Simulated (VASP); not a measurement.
Output of a VASP run:

### OSZICAR
```
       N       E                     dE             d eps       ncg     rms          rms(c)
DAV:   1     0.631769811834E+02    0.63177E+02   -0.81418E+03  4480   0.124E+03
DAV:   2    -0.431187576869E+01   -0.67489E+02   -0.66406E+02  4629   0.386E+02
DAV:   3    -0.876003118409E+01   -0.44482E+01   -0.40860E+01  7423   0.611E+01
DAV:   4    -0.888996438729E+01   -0.12993E+00   -0.12689E+00  7099   0.827E+00
DAV:   5    -0.889133836982E+01   -0.13740E-02   -0.13727E-02  6336   0.755E-01    0.249E+01
DAV:   6    -0.889442933136E+01   -0.30910E-02   -0.29329E-02  6897   0.212E+00    0.148E+01
DAV:   7    -0.891218658200E+01   -0.17757E-01   -0.51040E-02  6732   0.272E+00    0.400E-01
DAV:   8    -0.891198663743E+01    0.19994E-03   -0.27533E-03  5810   0.487E-01    0.106E-01
DAV:   9    -0.891199499893E+01   -0.83615E-05   -0.23108E-04  7258   0.163E-01    0.291E-02
DAV:  10    -0.891198872144E+01    0.62775E-05   -0.23460E-05  6188   0.465E-02    0.366E-02
DAV:  11    -0.891198934494E+01   -0.62350E-06   -0.24683E-06  5720   0.152E-02    0.232E-03
DAV:  12    -0.891198957605E+01   -0.23110E-06   -0.17901E-07  3249   0.546E-03    0.661E-04
DAV:  13    -0.891198954337E+01    0.32676E-07   -0.50200E-08  2781   0.463E-03
   1 F= -.89119895E+01 E0= -.89119731E+01  d E =-.493468E-04
```

### OUTCAR
```
------------------------ aborting loop because EDIFF is reached ----------------------------------------
  FORCE on cell =-STRESS in cart. coord.  units (eV):
  Direction    XX          YY          ZZ          XY          YZ          ZX
  --------------------------------------------------------------------------------------
  Total        0.5905076      1.4495834      1.3653184      0.0000000      0.0000000      0.0000000
  in kB       16.5999441     40.7496933     38.3808946      0.0000000      0.0000000      0.0000000
  external PRESSURE =      31.9101773 kB  Pullay stress =       0.0000000 kB
  volume of cell :       56.99
      direct lattice vectors                 reciprocal lattice vectors
     1.779456877 -2.989646499  0.000000000     0.280984612 -0.167243853  0.000000000
     1.779456877  2.989646499  0.000000000     0.280984612  0.167243853  0.000000000
     0.000000000  0.000000000  5.356635949     0.000000000  0.000000000  0.186684331
 POSITION                                       TOTAL-FORCE (eV/Angst)
 -----------------------------------------------------------------------------------
      1.77946      0.99655      1.33916         0.000000      0.048202      0.000000
      1.77946     -0.99655      4.01748         0.000000     -0.048202     -0.000000
 -----------------------------------------------------------------------------------
    total drift:                                0.000000      0.000000      0.000000
  FREE ENERGIE OF THE ION-ELECTRON SYSTEM (eV)
  ---------------------------------------------------
  free  energy   TOTEN  =        -8.9119895434 eV

  energy  without entropy=       -8.9119401966  energy(sigma->0) =       -8.91197309
```
(Selected blocks of OUTCAR.)

**POSCAR**
```
Tm
1
    1.7794568770    -2.9896464988     0.0000000000
    1.7794568770     2.9896464988     0.0000000000
    0.0000000000     0.0000000000     5.3566359492
Tm
2
Direct
  0.3333330000   0.6666670000   0.2500000000
  0.6666670000   0.3333330000   0.7500000000
```

Task: Reconstruct the remaining input files.

Result: This is not unique; one that fits is the input of the run itself, PBE GGA, plane waves, VASP's PBE PAW potentials (set 64).

**KPOINTS**
```
Automatic mesh
0
Gamma
12 12 6
0 0 0
```

### INCAR
```
SYSTEM = Tm
PREC = Accurate
ENCUT = 480
EDIFF = 1E-7
NELM = 100
ALGO = Normal
LREAL = .FALSE.
LASPH = .TRUE.
ISMEAR = 1
SIGMA = 0.1
GGA = PE
LMAXMIX = 6
LWAVE = .FALSE.
LCHARG = .FALSE.
ISIF = 2
```

POTCAR, in this order: Tm_3 (PBE.64 set). Program: vasp_std.

The 4f electrons are frozen in the core of the lanthanide potential, so 4f levels, which can set the real gap, and their magnetism are missing.

The compound is Tm in the hcp structure. This cell was strained or had an atom moved on purpose.
